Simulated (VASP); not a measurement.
## A VASP study of Y2AsN (LDA): structure first, properties next

Aim: relax Y2AsN, then compute properties on the relaxed cell. The steps: rough relaxation of the start cell, full relaxation (LDA), single point with fields (LDA), bands along the symmetry lines (LDA), total and projected DOS (LDA) and band structure (HSE06). The cell is invented: it takes the structure of COD entry 9008624, DyN (space group 225 there), with some of its atoms replaced by other elements, volume scaled by an estimate. It may not be a known or stable phase.

Program: VASP 6.6.1. Level of theory: LDA; plane waves and PAW (Y_sv, As, N), in the first sound run; inputs show where later runs differ. Results are calculated unless marked as measured.

## Step 1: The structure

Before any relaxation, the start is as follows. Symmetry: R-3m, No. 166, trigonal system. The conventional cell has a = 3.711 Å, b = 3.711 Å, c = 18.181 Å, α = 90.00°, β = 90.00°, γ = 120.00°. Y has 3 As at 2.62 Å and 3 N at 2.62 Å nearest. As has 6 Y at 2.62 Å nearest. Nearest to N lie 6 Y at 2.62 Å. It derives from DyN. it takes the structure of COD entry 9008624, DyN (space group 225 there), with some of its atoms replaced by other elements, volume scaled by an estimate. Farther neighbours and most contacts between anions are not listed.

Structure file:

```
Y As N
1.0
     1.85561    1.07134    6.06041
    -1.85561    1.07134    6.06041
     0.00000   -2.14268    6.06041
Y As N
2 1 1
Cartesian
  0.0000 0.0000 13.6359
  0.0000 0.0000 4.5453
  0.0000 0.0000 0.0000
  0.0000 0.0000 9.0906
```

## Step 2: Rough relaxation of the start cell

The start is only an estimate, so a cheap relaxation brings it near a minimum before any careful run. LDA, the lowest rung, knows the local density alone.

INCAR

```
SYSTEM = Y2AsN
PREC = Normal
ENCUT = 520
EDIFF = 1E-05
NELM = 60
ISMEAR = 0
SIGMA = 0.05
LREAL = .FALSE.
ALGO = Fast
GGA = CA
NBANDS = 22
LORBIT = 11
LWAVE = .FALSE.
LCHARG = .FALSE.
KPAR = 2
IBRION = 2
NSW = 40
ISIF = 3
EDIFFG = -0.04
```

POSCAR

```
Y2AsN
1.0
    1.8556140000      1.0713390000      6.0604090000
   -1.8556140000      1.0713390000      6.0604090000
    0.0000000000     -2.1426780000      6.0604090000
Y As N
2 1 1
Direct
    0.7500000000      0.7500000000      0.7500000000
    0.2500000000      0.2500000000      0.2500000000
    0.0000000000      0.0000000000      0.0000000000
    0.5000000000      0.5000000000      0.5000000000
```

KPOINTS

```
Automatic mesh
0
Gamma
5 5 5
0 0 0
```

The projector-augmented-wave data sets are Y_sv, As and N (LDA family, release 64).

On the command line:

```console
$ mpirun -np 2 vasp_std
```

The program printed:

```text
[banner, memory and clock lines left out]
running    2 mpi-ranks, on    1 nodes
 distrk:  each k-point on    1 cores,    2 groups
 distr:  one band on    1 cores,    1 groups

 POSCAR found type information on POSCAR Y AsN
 POSCAR found :  3 types and       4 ions
 LDA part: xc-table for (Slater(with rela. corr.)+CA(PZ))
 , standard interpolation
 POSCAR, INCAR and KPOINTS ok, starting setup
 FFT: planning ... GRIDC
 FFT: planning ... GRID_SOFT
 FFT: planning ... GRID
 WAVECAR not read
 entering main loop
       N       E                     dE             d eps       ncg     rms          rms(c)
DAV:   1     0.155969920679E+03    0.15597E+03   -0.16109E+04   836   0.142E+03
DAV:   2    -0.240058289235E+02   -0.17998E+03   -0.17027E+03  1034   0.317E+02
DAV:   3    -0.371713082945E+02   -0.13165E+02   -0.12921E+02  1400   0.626E+01
DAV:   4    -0.377453556947E+02   -0.57405E+00   -0.57340E+00  1164   0.117E+01
DAV:   5    -0.377574719674E+02   -0.12116E-01   -0.12116E-01  1176   0.158E+00    0.501E+01
RMM:   6    -0.341922861632E+02    0.35652E+01   -0.13948E+01   875   0.136E+01    0.390E+01
RMM:   7    -0.338385694307E+02    0.35372E+00   -0.47404E+00   927   0.945E+00    0.241E+01
RMM:   8    -0.335560304426E+02    0.28254E+00   -0.23575E+00  1013   0.617E+00    0.445E+00
RMM:   9    -0.334459878611E+02    0.11004E+00   -0.58933E-01   977   0.347E+00    0.237E+00
RMM:  10    -0.334601641545E+02   -0.14176E-01   -0.22696E-01  1030   0.179E+00    0.921E-01
RMM:  11    -0.334624104503E+02   -0.22463E-02   -0.10247E-01  1011   0.119E+00    0.867E-01
RMM:  12    -0.334624949576E+02   -0.84507E-04   -0.29837E-02  1134   0.637E-01    0.587E-01
RMM:  13    -0.334609056877E+02    0.15893E-02   -0.13437E-02  1088   0.430E-01    0.298E-01
RMM:  14    -0.334610110209E+02   -0.10533E-03   -0.58145E-03  1058   0.444E-01    0.163E-01
RMM:  15    -0.334611115714E+02   -0.10055E-03   -0.22008E-03  1147   0.197E-01    0.891E-02
RMM:  16    -0.334611778357E+02   -0.66264E-04   -0.84291E-04  1127   0.908E-02    0.778E-02
RMM:  17    -0.334611814537E+02   -0.36180E-05   -0.22187E-04   975   0.481E-02    0.729E-02
RMM:  18    -0.334611737561E+02    0.76976E-05   -0.64187E-05   806   0.377E-02
   1 F= -.33461174E+02 E0= -.33460814E+02  d E =-.334612E+02
 curvature:   0.00 expect dE= 0.000E+00 dE for cont linesearch  0.000E+00
 trial: gam= 0.00000 g(F)=  0.235E+01 g(S)=  0.297E+00 ort = 0.000E+00 (trialstep = 0.100E+01)
 search vector abs. value=  0.265E+01
 bond charge predicted
       N       E                     dE             d eps       ncg     rms          rms(c)
DAV:   1    -0.341211516938E+02   -0.65997E+00   -0.23664E+02   836   0.113E+02    0.162E+01
RMM:   2    -0.346782158600E+02   -0.55706E+00   -0.20293E+01   915   0.287E+01    0.774E+00
RMM:   3    -0.343064413751E+02    0.37177E+00   -0.26321E+00   971   0.113E+01    0.418E+00
RMM:   4    -0.343231594154E+02   -0.16718E-01   -0.13757E+00  1115   0.653E+00    0.283E+00
RMM:   5    -0.343544996085E+02   -0.31340E-01   -0.33263E-01  1247   0.280E+00    0.168E+00
RMM:   6    -0.343604254061E+02   -0.59258E-02   -0.93811E-02  1204   0.152E+00    0.675E-01
RMM:   7    -0.343682251330E+02   -0.77997E-02   -0.45870E-02  1276   0.921E-01    0.191E-01
RMM:   8    -0.343698059610E+02   -0.15808E-02   -0.16964E-02  1284   0.566E-01    0.137E-01
RMM:   9    -0.343703676684E+02   -0.56171E-03   -0.61511E-03  1280   0.326E-01    0.628E-02
RMM:  10    -0.343706093458E+02   -0.24168E-03   -0.23983E-03  1283   0.195E-01    0.419E-02
RMM:  11    -0.343706944411E+02   -0.85095E-04   -0.89546E-04  1188   0.133E-01    0.279E-02
RMM:  12    -0.343707398184E+02   -0.45377E-04   -0.44223E-04  1097   0.803E-02    0.929E-03
RMM:  13    -0.343707599397E+02   -0.20121E-04   -0.17519E-04   987   0.534E-02    0.148E-02
RMM:  14    -0.343707668007E+02   -0.68610E-05   -0.82016E-05   908   0.386E-02
   2 F= -.34370767E+02 E0= -.34370746E+02  d E =-.909593E+00
[... from here on, the cycles between the ionic steps are left out ...]
   3 F= -.34437829E+02 E0= -.34437815E+02  d E =-.976656E+00
   4 F= -.34608891E+02 E0= -.34607892E+02  d E =-.171061E+00
   5 F= -.34639357E+02 E0= -.34638024E+02  d E =-.201528E+00
   6 F= -.34657118E+02 E0= -.34656215E+02  d E =-.177609E-01
   7 F= -.34660240E+02 E0= -.34659263E+02  d E =-.208831E-01
   8 F= -.34662683E+02 E0= -.34661385E+02  d E =-.244319E-02
   9 F= -.34664224E+02 E0= -.34663179E+02  d E =-.398360E-02
  10 F= -.34665353E+02 E0= -.34664408E+02  d E =-.112927E-02
  11 F= -.34665420E+02 E0= -.34664535E+02  d E =-.119588E-02
  12 F= -.34665752E+02 E0= -.34664858E+02  d E =-.332277E-03
 trial-energy change:   -0.000332  1 .order   -0.000355   -0.000518   -0.000192
 step:   0.7438(harm=  0.7438)  dis= 0.00347  next Energy=   -34.665831 (dE=-0.411E-03)
 bond charge predicted
       N       E                     dE             d eps       ncg     rms          rms(c)
DAV:   1    -0.346658549135E+02   -0.10906E-03   -0.75700E-03   980   0.698E-01    0.869E-02
RMM:   2    -0.346658338802E+02    0.21033E-04   -0.51649E-04   921   0.152E-01    0.464E-02
RMM:   3    -0.346658167874E+02    0.17093E-04   -0.10802E-04   959   0.656E-02    0.269E-02
RMM:   4    -0.346658193003E+02   -0.25128E-05   -0.32448E-05   683   0.304E-02
  13 F= -.34665819E+02 E0= -.34664918E+02  d E =-.399607E-03
 curvature:  -0.39 expect dE=-0.589E-04 dE for cont linesearch -0.137E-05
 trial: gam= 0.10651 g(F)=  0.265E-04 g(S)=  0.126E-03 ort = 0.637E-04 (trialstep = 0.524E+00)
 search vector abs. value=  0.179E-03
 reached required accuracy - stopping structural energy minimisation
```

It took 73 s on 2 MPI ranks of Intel Xeon 6975P-C (Granite Rapids), shared host; peak memory 0.44 GiB.

The logs omit lines about the potential files and the build; timing stands in the text.

OUTCAR, selected parts (step 2):

```text
ion  position               nearest neighbor table
   1  0.750  0.750  0.750-   4 2.62   3 2.62   4 2.62   4 2.62   3 2.62   3 2.62   2 3.71   2 3.71
                             2 3.71   2 3.71   2 3.71   2 3.71
   2  0.250  0.250  0.250-   3 2.62   4 2.62   3 2.62   3 2.62   4 2.62   4 2.62   1 3.71   1 3.71
                             1 3.71   1 3.71   1 3.71   1 3.71
   3  0.000  0.000  0.000-   1 2.62   2 2.62   1 2.62   1 2.62   2 2.62   2 2.62
   4  0.500  0.500  0.500-   2 2.62   1 2.62   2 2.62   2 2.62   1 2.62   1 2.62

  LATTYP: Found a trigonal (rhomboedric) cell.
 ALAT       =     6.4280345221
 COS(alpha) =     0.8333332850

 Subroutine GETGRP returns: Found 12 space group operations
 (whereof 12 operations were pure point group operations)

The static configuration has the point symmetry D_3d.

 Found     19 irreducible k-points:

   k-points           NKPTS =     19   k-points in BZ     NKDIM =     19   number of bands    NBANDS=     22

   dimension x,y,z NGX =    36 NGY =   36 NGZ =   36
   dimension x,y,z NGXF=    72 NGYF=   72 NGZF=   72

   ENCUT  =  520.0 eV  38.22 Ry    6.18 a.u.  11.95 11.95 11.95*2*pi/ulx,y,z

   NELECT =      32.0000    total number of electrons

 k-points in reciprocal lattice and weights: Automatic mesh
   0.00000000  0.00000000  0.00000000       0.008
   0.20000000  0.00000000  0.00000000       0.048
   0.40000000  0.00000000  0.00000000       0.048
   0.20000000  0.20000000  0.00000000       0.048
   0.40000000  0.20000000  0.00000000       0.096
  -0.40000000  0.20000000  0.00000000       0.096
  -0.20000000  0.20000000  0.00000000       0.048
   0.40000000  0.40000000  0.00000000       0.048
  -0.40000000  0.40000000  0.00000000       0.048
[...]
0.40000000  0.40000000  0.40000000       0.016
  -0.40000000  0.40000000  0.40000000       0.048

 average (electrostatic) potential at core
       1 -34.7808       2 -34.7808       3 -51.8793       4 -62.7740

 E-fermi :   4.8627

 k-point     1 :       0.0000    0.0000    0.0000
  band No.  band energies     occupation
    ...
     10      -5.6080      2.00000
     11      -0.0119      2.00000
     12       1.9019      2.00000
     13       1.9019      2.00000
     14       4.2477      2.00000
     15       5.7807      0.00000
     16       5.7807      0.00000
     17       6.2538      0.00000
     18       6.6737      0.00000
     19       6.6737      0.00000
    ...

 k-point     2 :       0.2000    0.0000    0.0000
  band No.  band energies     occupation
    ...
     12       1.8230      2.00000
     13       2.0549      2.00000
     14       3.1217      2.00000
     15       3.7147      2.00000
     16       4.8347      1.57109
     17       5.9520      0.00000
     18       7.4004      0.00000
     19       7.7203      0.00000
     20       7.9692      0.00000
     21       8.5210      0.00000
    ...

 k-point     3 :       0.4000    0.0000    0.0000
  band No.  band energies     occupation
    ...
     12       1.3994      2.00000
     13       2.1869      2.00000
     14       2.2401      2.00000
     15       2.6947      2.00000
     16       4.2384      2.00000
     17       5.4537      0.00000
     18       7.0947      0.00000
     19       8.5932      0.00000
     20       9.0830      0.00000
     21       9.5215      0.00000
    ...

  Total        0.0389341      0.0389341      0.0862440      0.0000000      0.0000000      0.0000000
  in kB        0.8637206      0.8637202      1.9132483      0.0000000      0.0000000      0.0000000
  external PRESSURE =       1.2135630 kB  Pullay stress =       0.0000000 kB

  energy-cutoff  :      520.00
  volume of cell :       72.22
      direct lattice vectors                 reciprocal lattice vectors
     1.813202324  1.046852625  6.341395923     0.275755217  0.159207383  0.052564662
    -1.813202324  1.046852625  6.341395923    -0.275755217  0.159207383  0.052564662
     0.000000000 -2.093705250  6.341395923     0.000000000 -0.318414766  0.052564662

 POSITION                                       TOTAL-FORCE (eV/Angst)
 -----------------------------------------------------------------------------------
      0.00000      0.00000     14.54154        -0.000000     -0.000000     -0.016561
      0.00000      0.00000      4.48264         0.000000      0.000000      0.016561
     -0.00000     -0.00000      0.00000        -0.000000      0.000000     -0.000000
      0.00000      0.00000      9.51209         0.000000      0.000000      0.000000
 -----------------------------------------------------------------------------------
    total drift:                               -0.000000      0.000000     -0.000000

  FREE ENERGIE OF THE ION-ELECTRON SYSTEM (eV)
  ---------------------------------------------------
  free  energy   TOTEN  =       -34.6658193003 eV

  energy  without entropy=      -34.6640166093  energy(sigma->0) =      -34.66491795

 reached required accuracy - stopping structural energy minimisation

 total charge
# of ion       s       p       d       f       tot
--------------------------------------------------
    1        2.194   6.487   1.120   0.068   9.868
    2        2.194   6.487   1.120   0.068   9.868
    3        1.225   1.703   0.022   0.000   2.949
    4        1.232   2.346   0.000   0.000   3.578
--------------------------------------------------
tot          6.844  17.023   2.262   0.136  26.264

[... 3 further parts left out ...]
```

The k-mesh is coarse for a metal. This relaxation is a rough one on cheap settings, only to bring the start near its minimum. The run keeps the 12 symmetry operations of its start, so it cannot find a distortion of lower symmetry.

Step by step:

| step | energy less that of the first step (eV) | largest force (eV/Å) | pressure (GPa) | volume (Å³) |
| --- | --- | --- | --- | --- |
| 1 | 0.0000 | 4.9380 | 6.35 | 72.29 |
| 2 | -0.9096 | 0.1787 | -9.76 | 80.04 |
| 3 | -0.9767 | 0.7500 | -7.45 | 78.28 |
| 4 | -1.1477 | 0.5116 | 3.78 | 70.44 |
| 5 | -1.1782 | 0.1425 | 0.04 | 72.55 |
| 6 | -1.1959 | 0.0511 | 0.09 | 72.49 |
| 7 | -1.1991 | 0.1749 | 0.11 | 72.44 |
| 8 | -1.2015 | 0.0994 | -0.23 | 72.56 |
| 9 | -1.2030 | 0.0175 | -0.67 | 72.74 |
| 10 | -1.2042 | 0.0578 | -0.29 | 72.47 |
| 11 | -1.2042 | 0.0853 | -0.17 | 72.35 |
| 12 | -1.2046 | 0.0428 | 0.05 | 72.27 |
| 13 | -1.2046 | 0.0166 | 0.12 | 72.22 |

| conventional cell, symmetrised | before | after | change |
| --- | --- | --- | --- |
| a (Å) | 3.711 | 3.626 | -2.3 % |
| b (Å) | 3.711 | 3.626 | -2.3 % |
| c (Å) | 18.181 | 19.024 | +4.6 % |
| volume (Å³/atom) | 18.07 | 18.06 | -0.1 % |

The atoms that moved most (Å, as changes of fractional coordinates times the final cell):

| atom | dx | dy | dz | length |
| --- | --- | --- | --- | --- |
| Y1 | 0.000 | 0.000 | 0.273 | 0.273 |
| Y2 | 0.000 | 0.000 | -0.273 | 0.273 |

The relaxed structure:

```xyz
4
Lattice="1.8132 1.0469 6.3414 -1.8132 1.0469 6.3414 0.0000 -2.0937 6.3414" Properties=species:S:1:pos:R:3 pbc="T T T"
Y     0.0000    0.0000   14.5415
Y     0.0000    0.0000    4.4826
As    0.0000    0.0000    0.0000
N     0.0000    0.0000    9.5121
```

This step gave:

```yaml
electrons: 32
bands: 22
irreducible_k_points: 19
symmetry_operations: 12
free_energy_toten: -34.67 eV
energy_at_zero_smearing: -34.66 eV
fermi_energy: 4.863 eV
pressure: 0.1214 GPa
metallic: yes
scf_cycles_over_all_ionic_steps: 112
```

It ends with a largest force of 0.017 eV/Å and a pressure of 0.12 GPa.

(Part 1 of 4 ends here.)

[Lines on the potential files, build, host, timing and source positions are cut from VASP's logs without a mark.]

[Logs are printed without paths, hosts, clocks, repeated set-up lines and the standing remarks that a program may print on its own settings, such as how far it seeks lower states.]

[Hosts, paths, dates, database ids (printed as entryN), source tags and the programs' standing remarks are cut or masked in the printed files.]

[A measured line is paired with the nearest computed mode of its activity, which favours agreement.]

[In band tables of VASP the shares of atoms and orbitals are scaled to a sum of 1 inside the atoms' spheres.]
